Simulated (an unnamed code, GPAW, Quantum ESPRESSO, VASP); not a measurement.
## Code comparison for CaNi₅ (P6/mmm, 6 atoms in the cell)

Self-consistent single point, at a second geometry (lattice scaled by 0.98). First geometry:

```xyz
6
Lattice="4.8749 0.0000 0.0000 -2.4375 4.2218 0.0000 0.0000 0.0000 3.8951" Properties=species:S:1:pos:R:3 pbc="T T T"
Ca     0.0000     0.0000     0.0000
Ni     2.4375     0.0000     1.9475
Ni     1.2187     2.1109     1.9475
Ni    -1.2187     2.1109     1.9475
Ni     0.0000     2.8145     0.0000
Ni     2.4375     1.4073     0.0000
```
Moments meant for the start (each program seeds them in its own way; μB, in the order of the atoms Ca Ni Ni Ni Ni Ni): 0.0 2.0 2.0 2.0 2.0 2.0.

Shared settings, as the unnamed code writes them: kpoints.mp_grid.grid = 5 5 6; scf.occupations.method = fermi_dirac; scf.occupations.width = 0.1 eV. Potentials and cutoffs stand in the table.

```json
[
 {"code": "Quantum ESPRESSO", "model": "PBEsol, PSlibrary PAW (PBE) pseudopotentials", "ΔF from the first geometry (meV/atom)": "13.3", "pressure (GPa)": "6.45", "size of the net moment (μB/atom)": "0.08", "cutoff": "50 Ry"},
 {"code": "GPAW", "model": "PBEsol, GPAW PAW datasets PBEsol (made by gpaw-setup)", "ΔF from the first geometry (meV/atom)": "19.1", "pressure (GPa)": "8.94", "size of the net moment (μB/atom)": "0.04", "cutoff": "800 eV"},
 {"code": "unnamed code", "model": "PBEsol, default PAW files made with PBE", "ΔF from the first geometry (meV/atom)": "10.3", "pressure (GPa)": "6.79", "size of the net moment (μB/atom)": "0.11", "cutoff": "420 eV"},
 {"code": "VASP", "model": "PBEsol, VASP's PBE PAW potentials (set 64)", "ΔF from the first geometry (meV/atom)": "10.8", "pressure (GPa)": "6.62", "size of the net moment (μB/atom)": "0.08", "cutoff": "300 eV"}
]
```

For Quantum ESPRESSO (by 1.1 GPa) the energy change implies a higher mean pressure, against the two pressures, than for the other programs: a sign of finite-basis (Pulay) stress.

In all four programs the moments shrank to a small part of their start, so they agree on a weakly magnetic metal at this volume. No other magnetic start was compared.

The spread over the programs that give each value: ΔF from the first geometry within 8.8 meV/atom; pressure within 2.49 GPa; size of the net moment within 0.07 μB/atom.

The unnamed code's pressure is given at a fixed set of plane waves, as the other plane-wave codes print theirs; with its correction for the finite basis it is 6.84 GPa. In the pressure, GPAW (by 2.24) lies more than 1 GPa from the median of the plane-wave programs.

VASP's run is marked for a possible Pulay error in its stress at this cutoff; no cutoff test was made.

The starting cell comes from a database of computed structures (which also holds hypothetical and non-ambient phases and stackings), without a prior relaxation at this level. For this run, on top of that: lattice scaled by 0.98.

Left out of this page: FLEUR and SIESTA (not drawn, or without a comparable value).

Keys are those of the unnamed code.
